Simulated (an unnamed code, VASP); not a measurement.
# HfTeS: VASP beside the unnamed code

Wanted: the spread between two codes on one cell, functional and k mesh. The structure shown is the start of the unnamed-code relaxation below; VASP solves that cell, so the two are compared at the walk's first step.

Calculated with the unnamed code; plane waves, with VASP 6.6.1 beside it; PBEsol.

## Step 1: The structure

The cell holds 3 atoms: 1 Hf, 1 S and 1 Te. Its edges and angles: a = 3.734 Å, b = 3.819 Å, c = 30.000 Å, α = 90.0°, β = 90.0°, γ = 119.3°. Vacuum lies along c.

## Step 2: unnamed code: relaxation, PBEsol

The unnamed code runs on its PAW soft_1 files.

The two programs are compared at the cell with which this relaxation starts, whose forces are those of its first step.

input.yaml

```yaml
crystal:
  lattice:
    - [3.7343976054, 0.0, 0.0]
    - [-1.8671988027, 3.3311056898, 0.0]
    - [0.0, 0.0, 30.0]
  atoms:
    - { symbol: Hf, position: [0.0002870791, 0.0005741581, 0.3389695773] }
    - { symbol: S, position: [0.3314866651, 0.6629733302, 0.3816122737] }
    - { symbol: Te, position: [0.6682262558, 0.3364525116, 0.2760848157] }
  periodic: [true, true, false]
kpoints:
  mp_grid: { grid: [15, 15, 1] }
hamiltonian:
  xc: pbesol
  pseudopotentials: { kind: paw, paw: { folder: soft_1 }, xc_functional: pbe }
scf:
  occupations: { method: methfessel_paxton, width: 0.2 }
output:
  forces: true
  stress: true
  eigenvalues: true
relax:
  adjacent_minimum: "off"
  f_tol: 0.001
  max_steps: 60
```

Started as:

```sh
$ dft run input.yaml --threads 8 --pin off --max-ram 16384MiB --backend cpu --events-out ev --progress --plain --runs-dir out
```

Numbers of over 12 decimals in the logs are rounded to 6 here.

The log of the run:

```text
Warning: output.stress: scf.convergence.dr2_threshold = 1e-9 eV (the default of a walk held to its f_tol) is looser than the 3e-10 eV advised for a printed stress (1e-10 eV for each atom of the cell: 3). What an SCF threshold leaves in a stress goes as its square root, and in the free energy as the threshold itself, and one threshold admits the most on a small cell: [figures from the program's tests cut] Every solve  [...]
Engine: dft, aarch64-unknown-linux-gnu
Pseudopotentials: kind: paw
Pseudopotential: Hf, paw, valence charge 26, recommended cutoff 420 eV (normal), soft_1/Hf.paw
Pseudopotential: S, paw, valence charge 6, recommended cutoff 420 eV (normal), soft_1/S.paw
Pseudopotential: Te, paw, valence charge 16, recommended cutoff 420 eV (normal), soft_1/Te.paw
Functional definition: PBEsol
  exchange = pbesol_x
  correlation = pbesol_c
Crystal: 3 atoms, lattice volume = 373.190 Å³
Basis set: ecut = 420 eV, 7309 PW (Γ), exchange–correlation on 50×54×432 points (8 copies of the dense FFT grid, shifted against one another)
Bands: 29, of which v1, the nominal top of the filled ones, is band 24 counted from 1 (23 counted from 0)
Symmetry: 2 space group operations
Space group: Cm (ITA 8), of the structure as read, at distance tolerance 7.2e-5 Å
k-points: 64 of 225 (time reversal used)
Non-local potential: Hf, projectors of the file, l = 0: 3, l = 1: 2, l = 2: 2, l = 3: 3
Non-local potential: S, projectors of the file, l = 0: 2, l = 1: 2, l = 2: 1
Non-local potential: Te, projectors of the file, l = 0: 2, l = 1: 2, l = 2: 2, l = 3: 1
PAW form: soft (Blöchl's): semilocal exchange-correlation on the pseudo side does not see the compensation charge
PAW frozen core: Hf, regenerated for the run's functional, and the local potential with it (the file was generated under x = pbe(κ = 0.804, μ = 0.219515), c = pbe(β = 0.066725))
PAW frozen core: S, regenerated for the run's functional, and the local potential with it (the file was generated under x = pbe(κ = 0.804, μ = 0.219515), c = pbe(β = 0.066725))
PAW frozen core: Te, regenerated for the run's functional, and the local potential with it (the file was generated under x = pbe(κ = 0.804, μ = 0.219515), c = pbe(β = 0.066725))
PAW one-centre angular grid: Hf, 590 points (default); XC on 64 Gauss nodes
PAW one-centre angular grid: S, 110 points (default); XC on 64 Gauss nodes
PAW one-centre angular grid: Te, 590 points (default); XC on 64 Gauss nodes
Initial density: superposition of atomic densities (neutral atoms: chi_scale 0, normalization atom)
Initial wavefunctions: pseudopotential atomic-orbital guess
Functional: x = pbesol(κ = 0.804, μ = 0.123457), c = pbesol(β = 0.046)
SCF iter   1: F=—  HF=-23389.337206 eV  |F-HF|=—  |Δ(HF+E_count)|=         —  Δρ=1.79e-2  dr2=1.88e0  ethr=3.10e-3  ⟨swp⟩=13.0  Hψ=12501  notcnv=0
preconditioner: auto → LDOS  [insulator: Δε(μ)=0.133 eV  Ē_g=11.320 eV  σ=0.200 eV  W_gap=0.53  n_scr=32 (ndim 8)  ℏωp=10.5 eV  f_vac=0.763  D(μ)=0.19/eV (n_scr^D=2)  ε∞_Penn≈1.9  β→1.0]
SCF iter   2: F=—  HF=-23389.714871 eV  |F-HF|=—  |Δ(HF+E_count)|=   3.78e-1  S|Δr|=    0.00e0  Δρ=2.18e-2  dr2=3.23e0  ethr=3.10e-3  ⟨swp⟩=4.3  Hψ=5505  notcnv=0  defer=6
SCF iter   3: F=—  HF=-23388.793834 eV  |F-HF|=—  |Δ(HF+E_count)|=   9.21e-1  S|Δr|=    0.00e0  Δρ=2.86e-3  dr2=8.35e-2  ethr=3.10e-3  ⟨swp⟩=4.2  Hψ=4377  notcnv=0  defer=6
SCF iter   4: F=—  HF=-23388.797219 eV  |F-HF|=—  |Δ(HF+E_count)|=   3.39e-3  S|Δr|=    0.00e0  Δρ=1.89e-3  dr2=9.36e-2  ethr=1.74e-4  ⟨swp⟩=3.1  Hψ=4688  notcnv=0  defer=6
SCF iter   5: F=—  HF=-23388.786293 eV  |F-HF|=—  |Δ(HF+E_count)|=   1.09e-2  S|Δr|=    0.00e0  Δρ=5.47e-4  dr2=2.84e-3  ethr=1.74e-4  ⟨swp⟩=2.4  Hψ=2549  notcnv=0  defer=5
SCF iter   6: F=—  HF=-23388.786148 eV  |F-HF|=—  |Δ(HF+E_count)|=   1.45e-4  S|Δr|=    0.00e0  Δρ=1.44e-4  dr2=7.31e-5  ethr=5.92e-6  ⟨swp⟩=3.3  Hψ=4227  notcnv=0  defer=5
[...]
SCF iter   2: F=—  HF=-23388.786883 eV  |F-HF|=—  |Δ(HF+E_count)|=   6.58e-4  S|Δr|=    0.00e0  Δρ=6.12e-4  dr2=8.08e-3  ethr=6.04e-6  ⟨swp⟩=4.4  Hψ=4991  notcnv=0  defer=5  recentre
SCF iter   3: F=—  HF=-23388.785700 eV  |F-HF|=—  |Δ(HF+E_count)|=   1.18e-3  S|Δr|=    0.00e0  Δρ=2.05e-4  dr2=8.07e-4  ethr=6.04e-6  ⟨swp⟩=3.5  Hψ=3872  notcnv=0  defer=5
SCF iter   4: F=—  HF=-23388.785594 eV  |F-HF|=—  |Δ(HF+E_count)|=   1.05e-4  S|Δr|=    0.00e0  Δρ=5.05e-5  dr2=1.05e-5  ethr=1.68e-6  ⟨swp⟩=3.0  Hψ=2472  notcnv=0  defer=5
SCF iter   5: F=—  HF=-23388.785668 eV  |F-HF|=—  |Δ(HF+E_count)|=   7.33e-5  S|Δr|=    0.00e0  Δρ=1.45e-5  dr2=8.15e-7  ethr=2.20e-8  ⟨swp⟩=3.3  Hψ=3914  notcnv=0  defer=5
iter 6 did not close the SCF: its close was put off until two iterations running show no level that it waits for move by more than its bar (scf_convergence_deferred on its scf_iter line)
SCF iter   6: F=-23388.785668 eV  HF=-23388.785668 eV  |F-HF|=2.58e-7  |Δ(HF+E_count)|=   3.10e-7  S|Δr|=    0.00e0  Δρ=5.20e-6  dr2=6.23e-8  ethr=1.09e-9  ⟨swp⟩=13.5  Hψ=11959  notcnv=0
iter 7 did not close the SCF: its close was put off until two iterations running show no level that it waits for move by more than its bar (scf_convergence_deferred on its scf_iter line)
SCF iter   7: F=-23388.785668 eV  HF=-23388.785668 eV  |F-HF|=7.39e-9  |Δ(HF+E_count)|=   2.66e-7  S|Δr|=    0.00e0  Δρ=2.17e-6  dr2=1.66e-8  ethr=1.30e-10  ⟨swp⟩=3.5  Hψ=8150  notcnv=0
SCF iter   8: F=-23388.785668 eV  HF=-23388.785668 eV  |F-HF|=7.58e-9  |Δ(HF+E_count)|=  2.11e-10  S|Δr|=    0.00e0  Δρ=6.81e-7  dr2=1.68e-9  ethr=3.47e-11  ⟨swp⟩=3.8  Hψ=7752  notcnv=0
SCF 2 converged in 8 iterations: F = -23388.785668 eV  dr2 = 1.68e-9
relax step   2: F+E_penalty+E_count = -23388.78566831 eV  Δ(F+E_penalty+E_count) = +5.886e-4 eV  max|allowed force component| = 1.534e-1 eV/Å  Δτ_max = 0.0233 Å  (8 SCF iters, dr2 threshold 5.25e-7 eV, rejected (line search))
[...]
relax step   3: F+E_penalty+E_count = -23388.78721695 eV  Δ(F+E_penalty+E_count) = -9.601e-4 eV  max|allowed force component| = 7.893e-3 eV/Å  Δτ_max = 0.0106 Å  (6 SCF iters, dr2 threshold 1.00e-7 eV, accepted)
[...]
relax step   4: F+E_penalty+E_count = -23388.78722363 eV  Δ(F+E_penalty+E_count) = -6.677e-6 eV  max|allowed force component| = 2.502e-3 eV/Å  Δτ_max = 0.0009 Å  (5 SCF iters, dr2 threshold 3.89e-9 eV, accepted)
[...]
relax step   5: F+E_penalty+E_count = -23388.78722443 eV  Δ(F+E_penalty+E_count) = -8.027e-7 eV  max|allowed force component| = 6.262e-4 eV/Å  Δτ_max = 0.0003 Å  (5 SCF iters, accepted)
SCF converged after 5 iterations
Stability not checked: this state was not tested for a lower state beside it, because cold or Methfessel-Paxton smearing, or corrected tetrahedra, fill the levels in a way that the test cannot read (fill_not_monotonic; see scf.lower_state_search)
Free energy (F): -23388.787224 eV
Harris-Foulkes:  -23388.787224 eV  (|F-HF|=1.73e-9)
Internal energy: -23388.788950 eV  (E = F + TS)
E sigma→0 (E₀):  -23388.787656 eV
Entropy (-TS):   0.001726 eV (0.575 meV/atom)
Fermi energy:    -4.713843 eV
Step filling:    the computed levels leave a gap of 0.0140 eV = 0.1 smearing widths at the electron count; against every level under it full and every level over it empty, smearing changes F+E_penalty+E_count by -0.313 meV and its σ→0 estimate by -0.745 meV
--- Per-component energies (eV) ---
  E_band       = -1176.408218
  E_kinetic    = 684.136292
  E_local      = -111919.339487  (includes V_loc(G=0)·N_el)
  E_nonlocal   = 170.588028
  E_hartree    = 55397.486869
  E_xc         = -473.011054
  E_vxc        = -437.645018  (∫ρ·V_xc dr)
  E_paw        = -12763.099382  (= ΣΔE_a)
  E_vpaw       = -469.123090  (= ΣTr[D̂ρ^β])
  E_aug_tail   = 0.000177  (compensation charges beyond the density's cutoff)
  E_ewald      = 45512.761791
  E_core_change = 1.687817  (= ΣΔE_core)
  E_smearing   = 0.001726  (= −TS)
  E_closure    = -0.000000  (closes the sum)
  Σ components = -23388.787224   (vs F -23388.787224, Δ=0.00e0)
--- Forces (eV/Å), atoms counted from 1 ---
  atom   1  Hf     0.00000000     0.00062471    -0.00021987
  atom   2  S      0.00000000    -0.00012858     0.00006085
  atom   3  Te     0.00000000    -0.00050072     0.00015696
  max |Σ_I F_I| component: 4.58e-6 eV/Å
--- 2D stress c σ (N/m, compression-positive) ---
       -0.292745       0.000000       0.000000
        0.000000      -1.665649       0.000000
        0.000000       0.000000       0.000000
  P = ½ c Tr σ = -0.9792 N/m
--- Band table (eV; the first three rows and the last of 64) ---
  k-point 0: bands = [... 20 lower, -8.4749, -6.8032, -4.6826, -4.4629, -4.1364, -3.9007, -3.2455, -1.4307, ... 1 higher]
  k-point 1: bands = [... 20 lower, -8.4572, -6.7118, -5.2386, -4.7220, -4.0048, -3.6222, -3.0701, -1.3253, ... 1 higher]
  k-point 2: bands = [... 20 lower, -8.4105, -6.5807, -6.0837, -5.0921, -4.0677, -3.2067, -2.8048, -1.3739, ... 1 higher]
  k-point 63: bands = [... 20 lower, -8.6630, -8.0069, -7.1539, -6.7239, -3.8873, -2.9483, -2.0768, -1.1720, ... 1 higher]
--- Relaxed structure (5 steps of the walk, 4 accepted, 0 SCFs on fresh bases) ---
  F+E_penalty+E_count = -23388.78722443 eV   max|allowed force component| = 6.262e-4 eV/Å
  cell:  # Å, volume = 373.1902 Å³
    - [3.7343976054, 0.0, 0.0]
    - [-1.8671988027, 3.3311056898, 0.0]
    - [0.0, 0.0, 30.0]
  atoms:
    - { symbol: Hf, position: [0.000369969, 0.000739938, 0.338998] }
    - { symbol: S, position: [0.330676, 0.661353, 0.381291] }
    - { symbol: Te, position: [0.668954, 0.337907, 0.276378] }
```

The job ended after 54 s (8 threads of Arm Neoverse V1, shared host; peak memory 1.3 GiB).

Reading the cycles: dr2 is the Hartree energy of the density residual (eV), the measure of convergence; HF is the Harris–Foulkes estimate of the energy, which meets the free energy F at convergence.

## Step 3: VASP: single point, PBEsol, start cell, pair 1

The same cell, functional, mesh and smearing now go to VASP, with its own data sets.

Lines of VASP's logs that name or quote its potential files are left out.

INCAR

```
SYSTEM = HfTeS
PREC = Accurate
ENCUT = 400
EDIFF = 1E-06
NELM = 120
ISMEAR = 1
SIGMA = 0.2
LREAL = .FALSE.
ALGO = Normal
GGA = PS
NBANDS = 17
LASPH = .TRUE.
LORBIT = 11
LWAVE = .FALSE.
LCHARG = .FALSE.
ISIF = 2
LDIPOL = .TRUE.
IDIPOL = 3
DIPOL = 0.5 0.5 0.332
LVHAR = .TRUE.
GGA_COMPAT = .FALSE.
NELMDL = -8
KPAR = 2
```

POSCAR

```
HfTeS
1.0
    3.7343976054      0.0000000000      0.0000000000
   -1.8671988027      3.3311056898      0.0000000000
    0.0000000000      0.0000000000     30.0000000000
Hf S Te
1 1 1
Direct
    0.0002871419      0.0005742838      0.3389695667
    0.3314866302      0.6629732604      0.3816122667
    0.6682262744      0.3364525489      0.2760848000
```

KPOINTS

```
Automatic mesh
0
Gamma
15 15 1
0 0 0
```

Potentials, in the order of the species: Hf_pv, S and Te (PBE family, release 64).

Started as:

```sh
$ mpirun -np 2 vasp_std
```

The log of the run:

```text
[banner, memory and clock lines left out]
running    2 mpi-ranks, on    1 nodes
 distrk:  each k-point on    1 cores,    2 groups
 distr:  one band on    1 cores,    1 groups

 POSCAR found type information on POSCAR HfS Te
 POSCAR found :  3 types and       3 ions
|                                                                             |
|               ----> ADVICE to this user running VASP <----                  |
|                                                                             |
|     You enforced a specific xc type in the INCAR file but a different       |
|     [... a line on the potential file left out ...]
|     I HOPE YOU KNOW WHAT YOU ARE DOING!                                     |
|                                                                             |

 LDA part: xc-table for (Slater+PW92), standard interpolation
 POSCAR, INCAR and KPOINTS ok, starting setup
 FFT: planning ... GRIDC
 FFT: planning ... GRID_SOFT
 FFT: planning ... GRID
 WAVECAR not read
 entering main loop
       N       E                     dE             d eps       ncg     rms          rms(c)
DAV:   1     0.963602774731E+02    0.96360E+02   -0.81123E+03  2712   0.737E+02
DAV:   2    -0.114616117129E+02   -0.10782E+03   -0.10570E+03  2912   0.153E+02
DAV:   3    -0.230095103282E+02   -0.11548E+02   -0.11478E+02  3135   0.503E+01
DAV:   4    -0.232517112082E+02   -0.24220E+00   -0.24178E+00  3462   0.871E+00
DAV:   5    -0.232553201601E+02   -0.36090E-02   -0.36080E-02  3328   0.911E-01
DAV:   6    -0.232545726042E+02    0.74756E-03   -0.55382E-04  3504   0.103E-01
DAV:   7    -0.232553764381E+02   -0.80383E-03   -0.89106E-06  3279   0.111E-02
DAV:   8    -0.232545735063E+02    0.80293E-03   -0.10977E-07  2632   0.140E-03    0.460E+01
DAV:   9    -0.220390682143E+02    0.12155E+01   -0.39439E+00  2494   0.882E+00    0.328E+01
DAV:  10    -0.220177217276E+02    0.21346E-01   -0.21620E+00  2835   0.741E+00    0.863E+00
DAV:  11    -0.219176311088E+02    0.10009E+00   -0.68409E-01  2812   0.406E+00    0.170E+00
DAV:  12    -0.219132355668E+02    0.43955E-02   -0.76322E-02  2690   0.136E+00    0.725E-01
DAV:  13    -0.219130239309E+02    0.21164E-03   -0.51168E-03  2955   0.411E-01    0.190E-01
DAV:  14    -0.219128642029E+02    0.15973E-03   -0.35749E-04  3000   0.100E-01    0.118E-01
[...]
DAV:  20    -0.219134092183E+02   -0.37643E-04   -0.21779E-06  2777   0.570E-03    0.372E-03
DAV:  21    -0.219134466763E+02   -0.37458E-04   -0.91070E-07  2376   0.375E-03    0.143E-03
DAV:  22    -0.219134660822E+02   -0.19406E-04   -0.11193E-06  2549   0.277E-03    0.150E-03
DAV:  23    -0.219134797366E+02   -0.13654E-04   -0.41948E-07  2431   0.169E-03    0.132E-03
DAV:  24    -0.219134899337E+02   -0.10197E-04   -0.38463E-07  2098   0.145E-03    0.530E-04
DAV:  25    -0.219134924145E+02   -0.24808E-05   -0.38796E-08  2463   0.550E-04    0.546E-04
DAV:  26    -0.219134948111E+02   -0.23967E-05   -0.58040E-08  2234   0.546E-04    0.196E-04
DAV:  27    -0.219134951819E+02   -0.37074E-06   -0.31008E-09  2079   0.197E-04
   1 F= -.21913495E+02 E0= -.21914024E+02  d E =0.158613E-02
```

Parts of OUTCAR (step 3):

```text
ion  position               nearest neighbor table
   1  0.000  0.001  0.339-   2 2.53   2 2.53   2 2.55   3 2.88   3 2.88   3 2.91
   2  0.331  0.663  0.382-   1 2.53   1 2.53   1 2.55
   3  0.668  0.336  0.276-   1 2.88   1 2.88   1 2.91

  LATTYP: Found a base centered orthorhombic cell.
 ALAT       =     3.7343976054
 B/A-ratio  =     1.7840123317
 C/A-ratio  =     8.0334241744

 Subroutine GETGRP returns: Found  2 space group operations
 (whereof  2 operations were pure point group operations)

The static configuration has the point symmetry C_1h.

 Found     64 irreducible k-points:

   k-points           NKPTS =     64   k-points in BZ     NKDIM =     64   number of bands    NBANDS=     17

   dimension x,y,z NGX =    24 NGY =   28 NGZ =  196
   dimension x,y,z NGXF=    48 NGYF=   56 NGZF=  392

   ENCUT  =  400.0 eV  29.40 Ry    5.42 a.u.   6.09  6.23 48.92*2*pi/ulx,y,z

   NELECT =      22.0000    total number of electrons

 k-points in reciprocal lattice and weights: Automatic mesh
   0.00000000  0.00000000  0.00000000       0.004
   0.06666667  0.00000000  0.00000000       0.018
   0.13333333  0.00000000  0.00000000       0.018
   0.20000000  0.00000000  0.00000000       0.018
   0.26666667  0.00000000  0.00000000       0.018
   0.33333333  0.00000000  0.00000000       0.018
   0.40000000  0.00000000  0.00000000       0.018
   0.46666667 -0.00000000  0.00000000       0.018
   0.00000000  0.06666667  0.00000000       0.009
[...]
0.00000000  0.46666667  0.00000000       0.009
   0.06666667  0.46666667  0.00000000       0.009

 dipolmoment           0.000000      0.000000      0.002019 electrons x Angstroem

 average (electrostatic) potential at core
       1 -45.8893       2 -94.5939       3 -96.4638

 E-fermi :  -2.6543

 k-point     1 :       0.0000    0.0000    0.0000
  band No.  band energies     occupation
    ...
      6      -7.7645      2.00000
      7      -6.5314      2.00000
      8      -6.3686      2.00000
      9      -4.7492      2.00000
     10      -2.6132      0.65965
     11      -2.3963     -0.06971
     12      -2.0512     -0.00017
     13      -1.8284     -0.00000
     14      -1.2049     -0.00000
     15       0.6314     -0.00000
    ...

 k-point     2 :       0.0667    0.0000    0.0000
  band No.  band energies     occupation
    ...
      7      -6.5711      2.00000
      8      -6.4350      2.00000
      9      -4.6452      2.00000
     10      -3.0125      2.02957
     11      -2.8232      2.00101
     12      -1.8262     -0.00000
     13      -1.6772     -0.00000
     14      -1.0264     -0.00000
     15       0.7639     -0.00000
     16       1.4130      0.00000
    ...

 k-point     3 :       0.1333    0.0000    0.0000
  band No.  band energies     occupation
    ...
      7      -6.7931      2.00000
      8      -6.4284      2.00000
      9      -4.4939      2.00000
     10      -3.8585      2.00000
     11      -3.2253      2.00041
     12      -1.9011     -0.00000
     13      -1.2750     -0.00000
     14      -0.7850     -0.00000
     15       0.7571     -0.00000
     16       1.4654      0.00000
    ...

  Total       -0.4927860     -1.6237553     -0.3691312      0.0000000     -0.0814269      0.0000000
  in kB       -2.1156252     -6.9710942     -1.5847515      0.0000000     -0.3495815      0.0000000
  external PRESSURE =      -3.5571570 kB  Pullay stress =       0.0000000 kB

  energy-cutoff  :      400.00
  volume of cell :      373.19
      direct lattice vectors                 reciprocal lattice vectors
     3.734397605  0.000000000  0.000000000     0.267780806  0.150100311  0.000000000
    -1.867198803  3.331105690  0.000000000     0.000000000  0.300200622  0.000000000
     0.000000000  0.000000000 30.000000000     0.000000000  0.000000000  0.033333333

 POSITION                                       TOTAL-FORCE (eV/Angst)
 -----------------------------------------------------------------------------------
      0.00000      0.00191     10.16909        -0.000000      0.015005      0.030036
     -0.00000      2.20843     11.44837        -0.000000     -0.034743     -0.127704
      1.86720      1.12076      8.28254         0.000000      0.019738      0.097668
 -----------------------------------------------------------------------------------
    total drift:                                0.000001      0.000192      0.000316

  FREE ENERGIE OF THE ION-ELECTRON SYSTEM (eV)
  ---------------------------------------------------
  free  energy   TOTEN  =       -21.9134951819 eV

  energy  without entropy=      -21.9150813115  energy(sigma->0) =      -21.91402389

 vacuum level on the upper side and lower side of the slab         2.086         2.057

 total charge
# of ion       s       p       d       tot
------------------------------------------
    1        0.306   6.453   1.483   8.242
    2        1.331   2.410   0.000   3.741
    3        1.379   2.035   0.034   3.448
--------------------------------------------------
tot          3.017  10.897   1.517  15.431

[... 3 further parts left out ...]
```

Harder data sets than Hf_pv exist (the GW ones), and pressures, volumes and forces can shift noticeably with them.

## Step 4: Comparison

Known differences besides the potentials themselves: the unnamed code cuts the interaction across the vacuum, VASP repeats the sheet with a dipole correction (LDIPOL); the data sets hold 48 valence electrons in the unnamed code (on its PAW soft_1 files) and 22 in VASP; the cutoff is 420 eV in the unnamed code and 400 eV in VASP; the unnamed code makes its cores anew for this functional, VASP keeps those of its PBE data sets. Total energies have different zeros and are not compared.

Forces (eV/Å; atoms numbered as in POSCAR):

```tsv
atom	unnamed code x, y, z	VASP x, y, z
Hf1	0.000, 0.016, 0.008	0.000, 0.015, 0.030
S2	0.000, -0.036, -0.092	0.000, -0.035, -0.128
Te3	0.000, 0.020, 0.084	0.000, 0.020, 0.098
```

The forces differ by 15 meV/Å r.m.s., which is 26.4 % of the r.m.s. force of 0.056 eV/Å (both taken over all components). Where the cell holds vacuum, a pressure given here is an average over it and none of the material.

## Step 5: What the set-up changes

Further runs change the set-up of one program: the unnamed code's method, potentials or start, or VASP's data sets, cutoff or form of LDA. The table gives that difference for each run.

```tsv
run	r.m.s. force difference (meV/Å)
as above	15
VASP with the data sets Hf_sv, S and Te_sv_GW and a cutoff of 520 eV	13
```

(Part 1 of 2 ends here.)

[Lines on the potential files, build, host, timing and source positions are cut from VASP's logs without a mark.]

[Logs are printed without paths, hosts, clocks, repeated set-up lines and the standing remarks that a program may print on its own settings, such as how far it seeks lower states.]

[Hosts, paths, dates, database ids (printed as entryN), source tags and the programs' standing remarks are cut or masked in the printed files.]

[VASP runs that did not converge can be left out without a line of their own.]
